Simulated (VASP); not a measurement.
Calculation: modified Becke-Johnson potential (mBJ) with spin-orbit coupling, VASP's PBE PAW potentials (set 64) (plane waves; VASP 6.6.1).

A VASP calculation is set up with these files.

**KPOINTS**
```
Automatic mesh
0
Gamma
4 4 4
0 0 0
```

File POSCAR:
```
Ga2In2P4
5.7211030
  0.9999999231   0.0000000000   0.0000000000
  0.0000000000   0.9999999231   0.0000000000
  0.0000000000   0.0000000000   1.0053068375
In P Ga
2 4 2
Direct
  1.0000000000   0.0000000000   0.0000000000
  0.5000000000   0.5000000000   1.0000000000
  0.2500000000   0.2500000000   0.2707165120
  0.7500000000   0.7500000000   0.2707165120
  0.7500000000   0.2500000000   0.7292834880
  0.2500000000   0.7500000000   0.7292834880
  0.5000000000   0.0000000000   0.5000000000
  0.0000000000   0.5000000000   0.5000000000
```

### INCAR
```
LASPH  =  T
LCHARG  =  F
ALGO  =  Normal   ! blocked Davidson
LMIXTAU  =  T
LSORBIT  =  T
ISIF  =  0
MAGMOM  =  24*0
PREC  =  Accurate
NELM  =  200   ! most electronic steps
SIGMA  =  0.05   ! width (eV)
LMAXMIX  =  4
ISMEAR  =  0   ! Gaussian
EDIFF  =  1E-6
ENCUT  =  400
METAGGA  =  MBJ
SYSTEM  =  Ga2In2P4
LREAL  =  F
GGA_COMPAT  =  F
LWAVE  =  F
```

POTCAR, in this order: In_d P Ga_d (PBE.64 set). Program: vasp_ncl. Read from the step before: WAVECAR.

Output

OSZICAR:
```
       N       E                     dE             d eps       ncg     rms          rms(c)
DAV:   1     0.877078733802E+03    0.87708E+03   -0.53730E+00  4408   0.230E+01    0.299E+00
DAV:   2     0.876380351616E+03   -0.69838E+00   -0.67979E+00  3332   0.163E+01    0.617E+00
DAV:   3     0.876727178018E+03    0.34683E+00   -0.43182E-01  3832   0.479E+00    0.564E+00
DAV:   4     0.876924664604E+03    0.19749E+00   -0.31641E-02  4302   0.115E+00    0.555E+00
DAV:   5     0.877526055127E+03    0.60139E+00   -0.16741E-02  3602   0.103E+00    0.434E+00
DAV:   6     0.880220907616E+03    0.26949E+01   -0.63432E-01  3488   0.368E+00    0.213E+00
DAV:   7     0.880259546450E+03    0.38639E-01   -0.85487E-02  3786   0.157E+00    0.196E+00
DAV:   8     0.880265014837E+03    0.54684E-02   -0.31832E-03  4332   0.379E-01    0.205E+00
DAV:   9     0.880388408835E+03    0.12339E+00   -0.24199E-03  4594   0.593E-01    0.166E+00
DAV:  10     0.880432744368E+03    0.44336E-01   -0.15579E-02  4274   0.777E-01    0.783E-01
DAV:  11     0.880407052359E+03   -0.25692E-01   -0.12609E-02  4110   0.645E-01    0.786E-01
DAV:  12     0.880438115319E+03    0.31063E-01   -0.35268E-03  3688   0.536E-01    0.545E-01
DAV:  13     0.880425195575E+03   -0.12920E-01   -0.52179E-03  4406   0.653E-01    0.376E-01
DAV:  14     0.880371711579E+03   -0.53484E-01   -0.98455E-04  3808   0.273E-01    0.170E-01
DAV:  15     0.880346410405E+03   -0.25301E-01   -0.56876E-04  4436   0.131E-01    0.852E-02
DAV:  16     0.880330141754E+03   -0.16269E-01   -0.29335E-04  3460   0.129E-01    0.103E-01
DAV:  17     0.880325158413E+03   -0.49833E-02   -0.89830E-05  4224   0.660E-02    0.467E-02
DAV:  18     0.880331973731E+03    0.68153E-02   -0.18357E-05  3932   0.286E-02    0.250E-02
DAV:  19     0.880334044828E+03    0.20711E-02   -0.21245E-06  3180   0.987E-03    0.199E-02
DAV:  20     0.880339197112E+03    0.51523E-02   -0.47312E-06  2694   0.161E-02    0.119E-02
DAV:  21     0.880338881163E+03   -0.31595E-03   -0.11856E-06  2540   0.836E-03    0.111E-02
DAV:  22     0.880338894134E+03    0.12971E-04   -0.22121E-07  1934   0.353E-03    0.108E-02
DAV:  23     0.880337989159E+03   -0.90497E-03   -0.15089E-07  1934   0.388E-03    0.873E-03
DAV:  24     0.880337488792E+03   -0.50037E-03   -0.97957E-08  1934   0.374E-03    0.397E-03
DAV:  25     0.880337448165E+03   -0.40628E-04   -0.11189E-07  1934   0.237E-03    0.238E-03
DAV:  26     0.880337724736E+03    0.27657E-03   -0.35506E-08  1928   0.146E-03    0.117E-03
DAV:  27     0.880337833721E+03    0.10899E-03   -0.17268E-08  1934   0.989E-04    0.125E-03
DAV:  28     0.880337843574E+03    0.98526E-05   -0.93701E-09  1940   0.748E-04    0.143E-03
DAV:  29     0.880337834998E+03   -0.85755E-05   -0.97722E-09  1934   0.730E-04    0.171E-03
DAV:  30     0.880337995350E+03    0.16035E-03   -0.66283E-09  1916   0.623E-04    0.124E-03
DAV:  31     0.880338086525E+03    0.91174E-04   -0.48623E-09  1910   0.660E-04    0.741E-04
DAV:  32     0.880338160958E+03    0.74433E-04   -0.40298E-09  1886   0.508E-04    0.479E-04
DAV:  33     0.880338178970E+03    0.18012E-04   -0.25760E-09  1886   0.395E-04    0.314E-04
DAV:  34     0.880338190543E+03    0.11573E-04   -0.18682E-09  1874   0.345E-04    0.179E-04
DAV:  35     0.880338182818E+03   -0.77250E-05   -0.13898E-09  1868   0.297E-04    0.147E-04
DAV:  36     0.880338183899E+03    0.10815E-05   -0.10666E-09  1868   0.245E-04    0.181E-04
DAV:  37     0.880338182619E+03   -0.12806E-05   -0.88752E-10  1868   0.222E-04    0.293E-04
DAV:  38     0.880338179668E+03   -0.29505E-05   -0.71407E-10  1868   0.196E-04    0.328E-04
DAV:  39     0.880338175430E+03   -0.42381E-05   -0.60216E-10  1856   0.179E-04    0.455E-04
DAV:  40     0.880338174708E+03   -0.72196E-06   -0.49571E-10  1868   0.166E-04
   1 F= 0.88033817E+03 E0= 0.88033817E+03  d E =-.119182E-14  mag=     0.0000    -0.0000     0.0000
```

OUTCAR:
```
------------------------ aborting loop because EDIFF is reached ----------------------------------------
  volume of cell :      188.25
      direct lattice vectors                 reciprocal lattice vectors
     5.721102560  0.000000000  0.000000000     0.174791483  0.000000000  0.000000000
     0.000000000  5.721102560  0.000000000     0.000000000  0.174791483  0.000000000
     0.000000000  0.000000000  5.751463964     0.000000000  0.000000000  0.173868776
 POSITION                                       TOTAL-FORCE (eV/Angst)
 -----------------------------------------------------------------------------------
      0.00000      0.00000      0.00000         0.000000     -0.000000      0.000000
      2.86055      2.86055      0.00000        -0.000000      0.000000      0.000000
      1.43028      1.43028      1.55702         0.000000      0.000000     -0.088852
      4.29083      4.29083      1.55702         0.000000      0.000000     -0.088852
      4.29083      1.43028      4.19445         0.000000      0.000000      0.088852
      1.43028      4.29083      4.19445        -0.000000      0.000000      0.088852
      2.86055      0.00000      2.87573         0.000000      0.000000      0.000000
      0.00000      2.86055      2.87573         0.000000     -0.000000      0.000000
 -----------------------------------------------------------------------------------
    total drift:                               -0.000000      0.000000      0.000000
  FREE ENERGIE OF THE ION-ELECTRON SYSTEM (eV)
  ---------------------------------------------------
  free  energy   TOTEN  =       880.3381747082 eV

  energy  without entropy=      880.3381747082  energy(sigma->0) =      880.33817471

     CMBJ =    1.0000

     CMBJA=   -0.0120

     CMBJB=    1.0230

     CMBJE=    0.5000

    CMBJ =    1.2183

 Ion:    1  E_soc:     -0.0660847

 Ion:    2  E_soc:     -0.0660847

 Ion:    3  E_soc:     -0.0009578

 Ion:    4  E_soc:     -0.0009578

 Ion:    5  E_soc:     -0.0009578

 Ion:    6  E_soc:     -0.0009578

 Ion:    7  E_soc:     -0.0102951

 Ion:    8  E_soc:     -0.0102951
```
(Selected blocks of OUTCAR.)

### OUTCAR
```
 val. band max:        4.5481764651   @ k =   0.0000   0.0000   0.0000

 cond. band min:       6.2959533565   @ k =   0.0000   0.0000   0.0000


 Fermi energy:         4.8062288767

 k-point     1 :       0.0000    0.0000    0.0000
  band No.  band energies     occupation
      1     -10.4718      1.00000
      2     -10.4718      1.00000
      3     -10.4627      1.00000
      4     -10.4627      1.00000
      5     -10.4474      1.00000
      6     -10.4474      1.00000
      7     -10.4412      1.00000
      8     -10.4412      1.00000
      9     -10.3950      1.00000
     10     -10.3950      1.00000
     11     -10.3734      1.00000
     12     -10.3734      1.00000
     13     -10.3468      1.00000
     14     -10.3468      1.00000
     15     -10.3306      1.00000
     16     -10.3306      1.00000
     17     -10.0265      1.00000
     18     -10.0265      1.00000
     19     -10.0175      1.00000
     20     -10.0175      1.00000
     21      -9.9580      1.00000
     22      -9.9580      1.00000
     23      -9.9548      1.00000
     24      -9.9548      1.00000
     25      -9.9367      1.00000
     26      -9.9367      1.00000
     27      -9.9334      1.00000
     28      -9.9334      1.00000
     29      -9.5844      1.00000
     30      -9.5844      1.00000
     31      -9.5812      1.00000
     32      -9.5812      1.00000
     33      -9.4594      1.00000
     34      -9.4594      1.00000
     35      -9.4593      1.00000
     36      -9.4593      1.00000
     37      -9.4474      1.00000
     38      -9.4474      1.00000
     39      -9.4447      1.00000
     40      -9.4447      1.00000
     41      -7.0390      1.00000
     42      -7.0390      1.00000
     43      -4.6421      1.00000
     44      -4.6421      1.00000
     45      -4.6397      1.00000
     46      -4.6397      1.00000
     47      -4.6362      1.00000
     48      -4.6362      1.00000
     49      -1.7021      1.00000
     50      -1.7021      1.00000
     51      -1.2103      1.00000
...
```

mBJ is a potential without an energy functional, so only the levels count.

The cell's shape comes from a PBE relaxation.
